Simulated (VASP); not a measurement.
Method: optB88-vdW, VASP's PBE PAW potentials (set 64) (plane waves; VASP).

VASP input:

File POSCAR:
```
Ba
1
   -2.4583768080     2.4583768080     2.4583768080
    2.4583768080    -2.4583768080     2.4583768080
    2.4583768080     2.4583768080    -2.4583768080
Ba
1
Direct
  0.0000000000   0.0000000000   0.0000000000
```

### INCAR
```
AGGAC=0.0
ALGO=Normal   ! blocked Davidson
PARAM1=0.1833333333
NELM=100   ! most electronic steps
EDIFF=1E-7
ICHARG=11   ! fixed density
LCHARG=.False.
SYSTEM=Ba
PARAM2=0.22
LASPH=.True.   ! aspherical one-centre terms
LMAXMIX=4   ! l cut-off of mixed one-centre charges
LWAVE=.False.
LUSE_VDW=.True.
LREAL=.False.
PREC=Accurate
LORBIT=11   ! lm-projected
SIGMA=0.05   ! width (eV)
GGA=BO
ISMEAR=0   ! Gaussian
ENCUT=520
```

**KPOINTS**
```
k-points along high-symmetry lines
15
Line-mode
Reciprocal
  0.000000   0.000000   0.000000 ! GAMMA
  0.500000  -0.500000   0.500000 ! H

  0.500000  -0.500000   0.500000 ! H
  0.000000  -0.000000   0.500000 ! N

  0.000000  -0.000000   0.500000 ! N
  0.000000   0.000000   0.000000 ! GAMMA

  0.000000   0.000000   0.000000 ! GAMMA
  0.250000   0.250000   0.250000 ! P

  0.250000   0.250000   0.250000 ! P
  0.500000  -0.500000   0.500000 ! H

  0.250000   0.250000   0.250000 ! P
  0.000000  -0.000000   0.500000 ! N
```

POTCAR, in this order: Ba_sv (PBE.64 set). Program: vasp_std. Read from the step before: CHGCAR.

Output

### OSZICAR
```
       N       E                     dE             d eps       ncg     rms          rms(c)
DAV:   1     0.595058233499E+02    0.59506E+02   -0.43971E+03  1620   0.923E+02
DAV:   2     0.215613684149E+01   -0.57350E+02   -0.56337E+02  1930   0.152E+02
DAV:   3    -0.128848283076E+00   -0.22850E+01   -0.22688E+01  2029   0.353E+01
DAV:   4    -0.185483321950E+00   -0.56635E-01   -0.56575E-01  2512   0.473E+00
DAV:   5    -0.186398941499E+00   -0.91562E-03   -0.91546E-03  2250   0.337E-01
DAV:   6    -0.186401081649E+00   -0.21402E-05   -0.21400E-05  2439   0.172E-02
DAV:   7    -0.186401103430E+00   -0.21781E-07   -0.21745E-07  2298   0.102E-03
   1 F= -.18640110E+00 E0= -.18593265E+00  d E =-.936906E-03
```

OUTCAR:
```
 val. band max:        1.8015648439   @ k =   0.1607   0.1607   0.3393

 cond. band min:       1.8189425881   @ k =   0.3214  -0.3214   0.3214



 k-point     1 :       0.0000    0.0000    0.0000
  band No.  band energies     occupation
      1     -27.0974      2.00000
      2     -11.9774      2.00000
      3     -11.9774      2.00000
      4     -11.9774      2.00000
      5      -0.9986      2.00000
      6       3.6309      0.00000
      7       3.6309      0.00000
      8       3.6309      0.00000
      9       5.0693      0.00000

 k-point     2 :       0.0357   -0.0357    0.0357
  band No.  band energies     occupation
      1     -27.0960      2.00000
      2     -11.9880      2.00000
      3     -11.9819      2.00000
      4     -11.9819      2.00000
      5      -0.9464      2.00000
      6       3.6147      0.00000
      7       3.6147      0.00000
      8       3.6561      0.00000
      9       5.0000      0.00000

 k-point     3 :       0.0714   -0.0714    0.0714
  band No.  band energies     occupation
      1     -27.0920      2.00000
      2     -12.0182      2.00000
      3     -11.9954      2.00000
      4     -11.9954      2.00000
      5      -0.7931      2.00000
      6       3.5742      0.00000
      7       3.5742      0.00000
      8       3.7313      0.00000
      9       4.6288      0.00000

 k-point     4 :       0.1071   -0.1071    0.1071
  band No.  band energies     occupation
      1     -27.0856      2.00000
      2     -12.0638      2.00000
      3     -12.0172      2.00000
      4     -12.0172      2.00000
      5      -0.5482      2.00000
      6       3.5296      0.00000
      7       3.5296      0.00000
      8       3.8558      0.00000
      9       4.2072      0.00000

 k-point     5 :       0.1429   -0.1429    0.1429
  band No.  band energies     occupation
      1     -27.0773      2.00000
      2     -12.1186      2.00000
      3     -12.0464      2.00000
      4     -12.0464      2.00000
...
```

The density is held fixed in this step, so its total energy and stress have no physical meaning. Unless said otherwise, spin-orbit coupling is left out, though it shifts the bands of the heavy elements here.

The crystal is Ba in the bcc structure, a metal. The valence band maximum and conduction band minimum printed above are only the levels next to the Fermi level among the k-points of this path, not the edges of a gap. It was relaxed first, which changed the volume by -6 %.
